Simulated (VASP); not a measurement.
The input files of a VASP run:

POSCAR:
```
WSi2
1
   -1.6145219636     1.6145219636     3.9344523153
    1.6145219636    -1.6145219636     3.9344523153
    1.6145219636     1.6145219636    -3.9344523153
Si W
2 1
Direct
  0.6655888877   0.6655888877   0.0000000000
  0.3312340500   0.3312340500   0.0000000000
  0.0000000000   0.0000000000   0.0000000000
```

**INCAR**
```
SYSTEM=WSi2
PREC=Accurate; ENCUT=480; LREAL=.FALSE.
LASPH=.TRUE.
EDIFF=1E-7; NELM=100; ALGO=Normal
LMAXMIX=6
ISMEAR=1; SIGMA=0.1
GGA=PE
ISIF=2
LWAVE=.FALSE.; LCHARG=.FALSE.
```

File KPOINTS:
```
Automatic mesh
0
Gamma
12 12 12
0 0 0
```

POTCAR, in this order: Si W_sv (PBE.64 set). Program: vasp_std.

Problem. Write an equivalent input for the unnamed code.

Solution. One equivalent input (not run):
Unnamed-code input:
```yaml
crystal:
  lattice:
    - [-1.6145220, 1.6145220, 3.9344523]
    - [1.6145220, -1.6145220, 3.9344523]
    - [1.6145220, 1.6145220, -3.9344523]
  atoms:
    - { symbol: Si, position: [0.6655889, 0.6655889, 0.0000000] }
    - { symbol: Si, position: [0.3312341, 0.3312341, 0.0000000] }
    - { symbol: W, position: [0.0000000, 0.0000000, 0.0000000] }
kpoints:
  mp_grid: { grid: [12, 12, 12] }
hamiltonian:
  xc: pbe
  pseudopotentials: { kind: paw }
scf:
  occupations: { method: methfessel_paxton, width: 0.1 }
  max_iter: 100
output: { forces: true, stress: true, eigenvalues: true }
```
The two are equivalent in intent, not identical: each code has its own PAW files, so the cut-off isn't converted (ENCUT is set for VASP's; basis.ecutwfc is left out, and the unnamed code then takes the one that its files recommend); the unnamed code stops its SCF on the density residual and VASP on the energy change (EDIFF).

The compound is WSi2 in the MoSi2 type structure. This cell was strained or had an atom moved on purpose.
